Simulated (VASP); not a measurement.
OSZICAR of a VASP run on Pb:

File OSZICAR:
```
       N       E                     dE             d eps       ncg     rms           ort
SDA:   1    -0.461867050329E+00   -0.46187E+00    0.00000E+00    12   0.862E-08   0.000E+00
CGA:   2    -0.461867051501E+00   -0.11721E-08   -0.10282E-08    12   0.451E-08   0.147E-08
   1 F= -.46186705E+00 E0= -.45801050E+00  d E =-.771310E-02  mag=     2.0000
```

### Question
Which electronic solver shows in the log?

### Answer
It is steepest descent (the opening step of the all-band solvers) and then all-band conjugate gradients (ALGO = All or Conjugate). The INCAR had ALGO = All.

### Question
How was spin treated?

### Answer
Collinear spin (ISPIN = 2): the summary line carries one mag value, 2.00 μB in the cell.

### Question
Can the final energy be trusted as converged?

### Answer
Self-consistency was reached. It stopped with EDIFF = 1E-6, NELM = 200 (LDA (Ceperley-Alder, Perdew-Zunger), plane waves, VASP's LDA PAW potentials (set 64)). The two 6p electrons are spread evenly over the three p orbitals (about 0.67 in each), so the atom may not be in its lowest state.

The cell is a free atom in a box. The total moment is imposed (NUPDOWN = 2), at the value that Hund's first rule gives for two p electrons.
